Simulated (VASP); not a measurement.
Method: PBEsol GGA, VASP's PBE PAW potentials (set 64) (plane waves; VASP 6.6.1).

VASP ran on this input.

**POSCAR**
```
Ga2As4B2
1.0
  0.0000000000   2.6049007466   2.6049007466
  2.6049007466   0.0000000000   2.6049007466
 10.5354734559  10.5354734559  -0.1158704695
Ga As B
2 4 2
Direct
  0.0204434822   0.0204434822   0.9846673883
  0.9834076212   0.9834076212   0.2624442842
  0.2460157558   0.2460157558   0.0654881832
  0.2095437027   0.2095437027   0.3428422230
  0.2478395008   0.2478395008   0.5641203744
  0.2862672080   0.2862672080   0.7852995939
  0.9842568949   0.9842568949   0.5118073288
  0.0222258345   0.0222258345   0.7333306242
```

### KPOINTS
```
k-points along high-symmetry lines
12
Line-mode
Reciprocal
  0.000000   0.000000   0.000000 ! GAMMA
  0.000000   0.000000  -0.500000 ! T

  0.000000   0.000000  -0.500000 ! T
 -0.328125   0.328125  -0.500000 ! H_2

 -0.343750   0.328125  -0.187500 ! H_0
  0.000000   0.500000   0.500000 ! L

  0.000000   0.500000   0.500000 ! L
  0.000000   0.000000   0.000000 ! GAMMA

  0.000000   0.000000   0.000000 ! GAMMA
 -0.335938   0.335938   0.000000 ! S_0

 -0.335938   0.328125  -0.343750 ! S_2
 -0.500000   0.000000  -1.000000 ! F

 -0.500000   0.000000  -1.000000 ! F
  0.000000   0.000000   0.000000 ! GAMMA
```

### INCAR
```
GGA = PS   ! PBEsol
ICHARG = 11   ! fixed density
LORBIT = 11
ENCUT = 520
SYSTEM = Ga2As4B2
PREC = Accurate
ISMEAR = 0   ! Gaussian
SIGMA = 0.05
EDIFF = 1E-7   ! SCF stop (eV)
NELM = 100
ALGO = Normal   ! blocked Davidson
LWAVE = F
LCHARG = F
LREAL = F
LASPH = T
LMAXMIX = 4   ! l cut-off of mixed one-centre charges
```

POTCAR, in this order: Ga_d As B (PBE.64 set). Program: vasp_std. Read from the step before: CHGCAR.

Output

File OUTCAR:
```
 ion  position               nearest neighbor table
   1  0.020  0.020  0.985-   3 2.35   3 2.35   3 2.35   6 2.44
   2  0.983  0.983  0.262-   4 2.34   4 2.34   4 2.34   3 2.41
   3  0.246  0.246  0.065-   1 2.35   1 2.35   1 2.35   2 2.41
   4  0.210  0.210  0.343-   7 2.07   2 2.34   2 2.34   2 2.34
   5  0.248  0.248  0.564-   8 2.07   7 2.22   7 2.22   7 2.22
   6  0.286  0.286  0.785-   8 2.22   8 2.22   8 2.22   1 2.44
   7  0.984  0.984  0.512-   4 2.07   5 2.22   5 2.22   5 2.22
   8  0.022  0.022  0.733-   5 2.07   6 2.22   6 2.22   6 2.22
  LATTYP: Found a trigonal (rhomboedric) cell.
 ALAT       =    12.4157460045
 COS(alpha) =     0.9559813497
 Subroutine PRICEL returns:
 Original cell was already a primitive cell.
 Subroutine GETGRP returns: Found  6 space group operations
The static configuration has the point symmetry C_3v.
The dynamic configuration has the point symmetry C_3v.
 Subroutine INISYM returns: Found  6 space group operations
   k-points           NKPTS =     84   k-points in BZ     NKDIM =     84   number of bands    NBANDS=     31
   number of dos      NEDOS =    301   number of ions     NIONS =      8
   total plane-waves  NPLWV =  87808
   dimension x,y,z NGX =    28 NGY =   28 NGZ =  112
   dimension x,y,z NGXF=    56 NGYF=   56 NGZF=  224
   ions per type =               2   4   2
   PREC   = accura    normal or accurate (medium, high low for compatibility)
   ISTART =      0    job   : 0-new  1-cont  2-samecut
   ICHARG =     11    charge: 1-file 2-atom 10-const
   ISPIN  =      1    spin polarized calculation?
   LNONCOLLINEAR =      F non collinear calculations
   LSORBIT =      F    spin-orbit coupling
   INIWAV =      1    electr: 0-lowe 1-rand  2-diag
   ENCUT  =  520.0 eV  38.22 Ry    6.18 a.u.   6.85  6.85 27.70*2*pi/ulx,y,z
   NELM   =    100;   NELMIN=  2; NELMDL= -5     # of ELM steps
   EDIFF  = 0.1E-06   stopping-criterion for ELM
   LREAL  =      F    real-space projection
   NLSPLINE    = F    spline interpolate recip. space projectors
   LMAXMIX     =    4 max onsite mixed and CHGCAR
   VOSKOWN=      0    Vosko Wilk Nusair interpolation
   EDIFFG = 0.1E-05   stopping-criterion for IOM
   NSW    =      0    number of steps for IOM
   NBLOCK =      1;   KBLOCK =      1    inner block; outer block
   IBRION =     -1    ionic relax: 0-MD 1-quasi-New 2-CG
   NFREE  =      0    steps in history (QN), initial steepest desc. (CG)
   ISIF   =      2    stress and relaxation
   ISYM   =      2    0-nonsym 1-usesym 2-fastsym
   TEIN   =    0.0    initial temperature
   TEBEG  =    0.0;   TEEND  =   0.0 temperature during run
   SMASS  =  -3.00    Nose mass-parameter (am)
   PSTRESS=    0.0 pullay stress
   NELECT =      52.0000    total number of electrons
   EFERMI =   0.00;   METHOD = LEGACY
   ISMEAR =     0;   SIGMA  =   0.05  broadening in eV -4-tet -1-fermi 0-gaus
   IALGO  =     38    algorithm
   LDIAG  =      T    sub-space diagonalisation (order eigenvalues)
   IMIX   =      4    mixing-type and parameters
     AMIX     =   0.40;   BMIX     =  1.00
     AMIX_MAG =   1.60;   BMIX_MAG =  1.00
     AMIN     =   0.10
   GGA     = PS    functional components
   VOSKOWN =     0    Vosko Wilk Nusair interpolation
   LHFCALC =     F    Hartree Fock is set to
   LHFONE  =     F    Hartree Fock one center treatment
   AEXX    =    0.0000 exact exchange contribution
   IVDW    =     0    specifies the selected vdW correction
   LEPSILON=     F    determine dielectric tensor
   LRPA    =     F    only Hartree local field effects (RPA)
  energy-cutoff  :      520.00
  volume of cell :      143.76
      direct lattice vectors                 reciprocal lattice vectors
     0.000000000  2.604900747  2.604900747    -0.190896143  0.192995643  0.190896143
     2.604900747  0.000000000  2.604900747     0.192995643 -0.190896143  0.190896143
    10.535473456 10.535473456 -0.115870470     0.047199161  0.047199161 -0.047199161
 k-point     1 :   0.0000 0.0000 0.0000  plane waves:    3837
 k-point     2 :   0.0000 0.0000-0.0455  plane waves:    3837
 k-point     3 :   0.0000 0.0000-0.0909  plane waves:    3837
...
```

File OSZICAR:
```
       N       E                     dE             d eps       ncg     rms          rms(c)
DAV:   1     0.410623280945E+03    0.41062E+03   -0.23285E+04  5474   0.213E+03
DAV:   2     0.249257377686E+02   -0.38570E+03   -0.37568E+03  5760   0.530E+02
DAV:   3    -0.305826721038E+02   -0.55508E+02   -0.53767E+02  6251   0.143E+02
DAV:   4    -0.334358285564E+02   -0.28532E+01   -0.28091E+01  6579   0.327E+01
DAV:   5    -0.335275796823E+02   -0.91751E-01   -0.91413E-01  6515   0.514E+00
DAV:   6    -0.335324423367E+02   -0.48627E-02   -0.48613E-02  8194   0.115E+00
DAV:   7    -0.335325149085E+02   -0.72572E-04   -0.72556E-04  6624   0.108E-01
DAV:   8    -0.335325168256E+02   -0.19171E-05   -0.19170E-05  7978   0.173E-02
DAV:   9    -0.335325168945E+02   -0.68930E-07   -0.68553E-07  5046   0.229E-03
   1 F= -.33532517E+02 E0= -.33531709E+02  d E =-.161560E-02
```

File OUTCAR:
```
 val. band max:        5.3780525344   @ k =   0.0000   0.0000   0.0000

 cond. band min:       5.5011376734   @ k =   0.0000   0.0000  -0.5000



 k-point     1 :       0.0000    0.0000    0.0000
  band No.  band energies     occupation
      1     -10.1024      2.00000
      2     -10.0339      2.00000
      3     -10.0308      2.00000
      4     -10.0308      2.00000
      5      -9.9830      2.00000
      6      -9.9830      2.00000
      7      -9.9345      2.00000
      8      -9.9345      2.00000
      9      -9.8828      2.00000
     10      -9.8828      2.00000
     11      -9.3008      2.00000
     12      -8.3309      2.00000
     13      -8.1433      2.00000
     14      -6.8307      2.00000
     15      -3.0338      2.00000
     16       0.0023      2.00000
     17       0.1199      2.00000
     18       2.6731      2.00000
     19       2.6731      2.00000
     20       3.5312      2.00000
     21       3.5312      2.00000
     22       4.4262      2.00000
     23       4.7121      2.00000
     24       4.7122      2.00000
     25       5.3780      1.92519
     26       5.3781      1.92491
     27       5.5234      0.01978
     28       5.9722      0.00000
     29       6.9425      0.00000
     30       7.7067      0.00000
     31       7.7133      0.00000

 k-point     2 :       0.0000    0.0000   -0.0455
  band No.  band energies     occupation
      1     -10.1024      2.00000
      2     -10.0340      2.00000
      3     -10.0308      2.00000
      4     -10.0308      2.00000
      5      -9.9830      2.00000
      6      -9.9830      2.00000
      7      -9.9345      2.00000
      8      -9.9345      2.00000
      9      -9.8828      2.00000
     10      -9.8828      2.00000
     11      -9.2999      2.00000
     12      -8.3494      2.00000
     13      -8.1218      2.00000
     14      -6.8361      2.00000
     15      -3.0249      2.00000
     16      -0.1579      2.00000
     17       0.2835      2.00000
     18       2.6732      2.00000
...
```

The density is held fixed in this step, so its total energy and stress have no physical meaning.

The structure was generated: Ga2As4B2 was put into an ordered model structure (R3m), which need not be its known phase. It was relaxed first.
